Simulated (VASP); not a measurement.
Write the native input for VASP 6.6.1 that does the following.

```
Task                   : single point
Functional             : PBE
Potentials or basis    : VASP PAW PBE potentials, release 64 (S, Si, Rh_pv)
Cutoff                 : 520 eV
k mesh                 : 4 × 4 × 1
Occupations            : methfessel-paxton, width 0.15 eV
Spin                   : no spin polarisation
Dipole correction      : no
Further INCAR settings : ALGO = Normal; EDIFF = 1e-06; NBANDS = 30
```

The structure of Si2Rh2S lies in POSCAR:

```
Si2Rh2S
1.0
   -3.9079710000      0.0000000000      0.0000000000
   -0.0242610000      4.0245590000      0.0000000000
    0.0000000000      0.0000000000    -17.0380400000
S Si Rh
1 2 2
Direct
    0.2414145917      0.7610888547      0.8241821829
    0.8197838047      0.1739691231      0.7674359844
    0.8061226198      0.1994220982      0.8966369371
    0.2736817984      0.2409821797      0.9721319471
    0.7681269678      0.7561141482      0.9666930586
```

The cell was built by a generator and needn't be a form met in nature.

The input as run:

INCAR

```
  PREC = Accurate
  ENCUT = 520
  EDIFF = 1E-6
  ISMEAR = 1
  SIGMA = 0.15
  LREAL = F
  LASPH = T
  NELM = 100
  ALGO = Normal
  ISIF = 2
  LWAVE = F
  LCHARG = F
  GGA = PE
  NBANDS = 30
```

KPOINTS

```
regular mesh
0
Gamma
  4 4 1
```

Potentials or basis: VASP PAW PBE potentials, release 64 (S, Si, Rh_pv).

Launch:

```console
$ cat potpaw_PBE.64/S/POTCAR potpaw_PBE.64/Si/POTCAR potpaw_PBE.64/Rh_pv/POTCAR > POTCAR
$ mpirun -np 1 vasp_std > vasp.out
```

It gave:

| Property | Result |
| --- | --- |
| Largest force | 2.240 eV/Å |
| Band gap on the k mesh | none (metal or under the smearing width) |

Caveat: the k mesh is coarse (spacing up to 0.40 Å⁻¹), so the values aren't converged.

It took 69 s on 1 thread of AMD EPYC 9R45 (Zen 5), on a shared host, peak memory 0.33 GiB.
